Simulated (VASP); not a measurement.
Calculation: r2SCAN meta-GGA, VASP's PBE PAW potentials (set 64) (plane waves; VASP).

VASP input:

POSCAR:
```
Ba
1
   -2.5382115034     2.5382115034     2.5382115034
    2.5382115034    -2.5382115034     2.5382115034
    2.5382115034     2.5382115034    -2.5382115034
Ba
1
Direct
  0.0000000000   0.0000000000   0.0000000000
```

KPOINTS:
```
K-points
0
G
 9 9 9
```

### INCAR
```
ALGO  =  Normal
EDIFF  =  1E-6
EDIFFG  =  -0.01
ENCUT  =  400
IBRION  =  2
ISIF  =  3
ISMEAR  =  1
LASPH  =  .TRUE.
LCHARG  =  .FALSE.
LMAXMIX  =  4
LMIXTAU  =  .TRUE.
LREAL  =  .FALSE.
LWAVE  =  .FALSE.
METAGGA  =  R2SCAN
NELM  =  100
NSW  =  60
PREC  =  Accurate
SIGMA  =  0.1
SYSTEM  =  Ba
```

POTCAR, in this order: Ba_sv (PBE.64 set). Program: vasp_std.

What VASP printed:

### OUTCAR
```
 ion  position               nearest neighbor table
   1  0.000  0.000  0.000-
  LATTYP: Found a body centered cubic cell.
 ALAT       =     5.0764230068
 Subroutine PRICEL returns:
 Original cell was already a primitive cell.
 Subroutine GETGRP returns: Found 48 space group operations
The static configuration has the point symmetry O_h .
The dynamic configuration has the point symmetry O_h .
 Subroutine INISYM returns: Found 48 space group operations
 Subroutine IBZKPT returns following result:
 Found     35 irreducible k-points:

 Following reciprocal coordinates:
            Coordinates               Weight
  0.000000  0.000000  0.000000      1.000000
  0.111111  0.000000  0.000000     12.000000
  0.222222  0.000000  0.000000     12.000000
  0.333333  0.000000  0.000000     12.000000
  0.444444  0.000000  0.000000     12.000000
  0.111111  0.111111  0.000000     24.000000
  0.222222  0.111111  0.000000     48.000000
  0.333333  0.111111 -0.000000     48.000000
  0.444444  0.111111  0.000000     24.000000
  0.222222  0.222222  0.000000     24.000000
...
```

### OSZICAR
```
       N       E                     dE             d eps       ncg     rms          rms(c)
DAV:   1     0.267736800487E+02    0.26774E+02   -0.38495E+03   630   0.768E+02
DAV:   2    -0.268495186294E+02   -0.53623E+02   -0.52796E+02   744   0.148E+02
DAV:   3    -0.291886712998E+02   -0.23392E+01   -0.23313E+01   806   0.352E+01
DAV:   4    -0.292417057131E+02   -0.53034E-01   -0.52956E-01  1053   0.478E+00
DAV:   5    -0.292425011971E+02   -0.79548E-03   -0.79439E-03   910   0.299E-01    0.150E+00
DAV:   6    -0.258182354525E+02    0.34243E+01   -0.10128E+00   938   0.750E+00    0.132E+00
DAV:   7    -0.258739485519E+02   -0.55713E-01   -0.46325E-02   692   0.225E+00    0.143E+00
DAV:   8    -0.263663715062E+02   -0.49242E+00   -0.14898E-01   637   0.459E+00    0.385E-01
DAV:   9    -0.261982298464E+02    0.16814E+00   -0.82609E-02   751   0.315E+00    0.234E-01
DAV:  10    -0.261443072455E+02    0.53923E-01   -0.80185E-02   716   0.304E+00    0.221E-01
DAV:  11    -0.261176210353E+02    0.26686E-01   -0.46550E-03   852   0.726E-01    0.173E-01
DAV:  12    -0.264177049435E+02   -0.30008E+00   -0.30026E-01   746   0.362E+00    0.229E-01
DAV:  13    -0.261668415838E+02    0.25086E+00   -0.21238E-01   745   0.345E+00    0.242E-01
DAV:  14    -0.263702039458E+02   -0.20336E+00   -0.13315E-01   678   0.253E+00    0.147E-01
DAV:  15    -0.264234129005E+02   -0.53209E-01   -0.37020E-02   780   0.182E+00    0.793E-02
DAV:  16    -0.264337620005E+02   -0.10349E-01   -0.16527E-02   694   0.125E+00    0.464E-02
DAV:  17    -0.264343256174E+02   -0.56362E-03   -0.24399E-03   944   0.490E-01    0.560E-02
DAV:  18    -0.264337450866E+02    0.58053E-03   -0.48119E-04   703   0.227E-01    0.597E-02
DAV:  19    -0.264338753551E+02   -0.13027E-03   -0.12622E-03   638   0.272E-01    0.263E-02
DAV:  20    -0.264338569011E+02    0.18454E-04   -0.10027E-03   650   0.225E-01    0.395E-02
DAV:  21    -0.264338096868E+02    0.47214E-04   -0.11901E-04   670   0.750E-02    0.268E-02
DAV:  22    -0.264338624494E+02   -0.52763E-04   -0.13618E-05   708   0.477E-02    0.224E-02
DAV:  23    -0.264338440235E+02    0.18426E-04   -0.69785E-05   686   0.650E-02    0.112E-02
DAV:  24    -0.264338602363E+02   -0.16213E-04   -0.76159E-06   740   0.387E-02    0.903E-03
DAV:  25    -0.264338622450E+02   -0.20087E-05   -0.63055E-06   638   0.233E-02    0.381E-03
DAV:  26    -0.264338672425E+02   -0.49976E-05   -0.42639E-06   721   0.231E-02    0.227E-03
DAV:  27    -0.264338705506E+02   -0.33081E-05   -0.14168E-06   637   0.130E-02    0.189E-03
DAV:  28    -0.264338707751E+02   -0.22444E-06   -0.23271E-06   684   0.171E-02
   1 F= -.26433871E+02 E0= -.26433485E+02  d E =-.264339E+02
       N       E                     dE             d eps       ncg     rms          rms(c)
DAV:   1    -0.264339756030E+02   -0.10505E-03   -0.38175E-03   635   0.514E-01    0.464E-02
DAV:   2    -0.264339004938E+02    0.75109E-04   -0.21698E-04   638   0.143E-01    0.230E-02
DAV:   3    -0.264338747994E+02    0.25694E-04   -0.13452E-04   722   0.880E-02    0.482E-03
DAV:   4    -0.264338833222E+02   -0.85228E-05   -0.96891E-06   702   0.334E-02    0.431E-03
DAV:   5    -0.264338800385E+02    0.32837E-05   -0.28138E-06   659   0.187E-02    0.206E-03
DAV:   6    -0.264338816240E+02   -0.15855E-05   -0.51841E-06   664   0.259E-02    0.779E-04
DAV:   7    -0.264338816266E+02   -0.25733E-08   -0.16802E-07   326   0.352E-03
   2 F= -.26433882E+02 E0= -.26433496E+02  d E =-.108515E-04
```

**OUTCAR**
```
------------------------ aborting loop because EDIFF is reached ----------------------------------------
  FORCE on cell =-STRESS in cart. coord.  units (eV):
  Direction    XX          YY          ZZ          XY          YZ          ZX
  --------------------------------------------------------------------------------------
  Total        0.0056486      0.0056486      0.0056486      0.0000000      0.0000000     -0.0000000
  in kB        0.1381485      0.1381485      0.1381485      0.0000000      0.0000000     -0.0000000
  external PRESSURE =       0.1381485 kB  Pullay stress =       0.0000000 kB
  volume of cell :       65.51
      direct lattice vectors                 reciprocal lattice vectors
    -2.539496718  2.539496718  2.539496718     0.000000000  0.196889406  0.196889406
     2.539496718 -2.539496718  2.539496718     0.196889406  0.000000000  0.196889406
     2.539496718  2.539496718 -2.539496718     0.196889406  0.196889406  0.000000000
 POSITION                                       TOTAL-FORCE (eV/Angst)
 -----------------------------------------------------------------------------------
      2.53950     -2.53950      2.53950         0.000000      0.000000     -0.000000
 -----------------------------------------------------------------------------------
    total drift:                                0.000000     -0.000000      0.000000
  FREE ENERGIE OF THE ION-ELECTRON SYSTEM (eV)
  ---------------------------------------------------
  free  energy   TOTEN  =       -26.4338816266 eV

  energy  without entropy=      -26.4327240919  energy(sigma->0) =      -26.43349578

 reached required accuracy - stopping structural energy minimisation
```
(Selected blocks of OUTCAR.)

File CONTCAR:
```
Ba
   1.00000000000000
    -2.5394967177704522    2.5394967177704522    2.5394967177704522
     2.5394967177704522   -2.5394967177704522    2.5394967177704522
     2.5394967177704522    2.5394967177704522   -2.5394967177704522
  Ba
     1
Direct
     0.0000000000000000    1.0000000000000000    0.0000000000000000
```

**OUTCAR**
```
 val. band max:        1.6129702151   @ k =  -0.4444  -0.4444   0.2222

 cond. band min:       1.6469340010   @ k =  -0.3333   0.3333   0.3333


 Fermi energy:         1.6260036892

 k-point     1 :       0.0000    0.0000    0.0000
  band No.  band energies     occupation
      1     -28.3880      2.00000
      2     -12.9392      2.00000
      3     -12.9392      2.00000
      4     -12.9392      2.00000
      5      -1.2682      2.00000
      6       3.6899      0.00000
      7       3.6899      0.00000
      8       3.6899      0.00000
      9       4.9945      0.00000

 k-point     2 :       0.1111    0.0000    0.0000
  band No.  band energies     occupation
      1     -28.3834      2.00000
      2     -12.9914      2.00000
      3     -12.9549      2.00000
      4     -12.9397      2.00000
      5      -1.0385      2.00000
      6       3.4947     -0.00000
      7       3.5468     -0.00000
      8       3.9202      0.00000
      9       4.7380      0.00000

 k-point     3 :       0.2222    0.0000    0.0000
  band No.  band energies     occupation
      1     -28.3718      2.00000
      2     -13.1196      2.00000
      3     -12.9940      2.00000
      4     -12.9409      2.00000
      5      -0.4250      2.00000
      6       3.0077     -0.00000
      7       3.0877     -0.00000
      8       4.5896      0.00000
      9       4.7302      0.00000

 k-point     4 :       0.3333    0.0000    0.0000
  band No.  band energies     occupation
      1     -28.3585      2.00000
      2     -13.2591      2.00000
      3     -13.0379      2.00000
      4     -12.9423      2.00000
      5       0.3078      2.00000
      6       2.5746     -0.00000
      7       2.7183     -0.00000
      8       4.9739      0.00000
      9       5.2139      0.00000

 k-point     5 :       0.4444    0.0000    0.0000
  band No.  band energies     occupation
      1     -28.3498      2.00000
      2     -13.3468      2.00000
      3     -13.0661      2.00000
...
```

Unless said otherwise, spin-orbit coupling is left out, though it shifts the bands of the heavy elements here.

The structure comes from a measured Ba entry (Im-3m) of the Crystallography Open Database, whose conditions weren't checked. This run relaxes it. Symmetry was kept, so distortions that lower it aren't found. The start is the result of an earlier pass. Barium is a metal here: the printed "val. band max" and "cond. band min" are only the nearest levels below and above the Fermi energy on this k-mesh, and the space between them is no band gap.
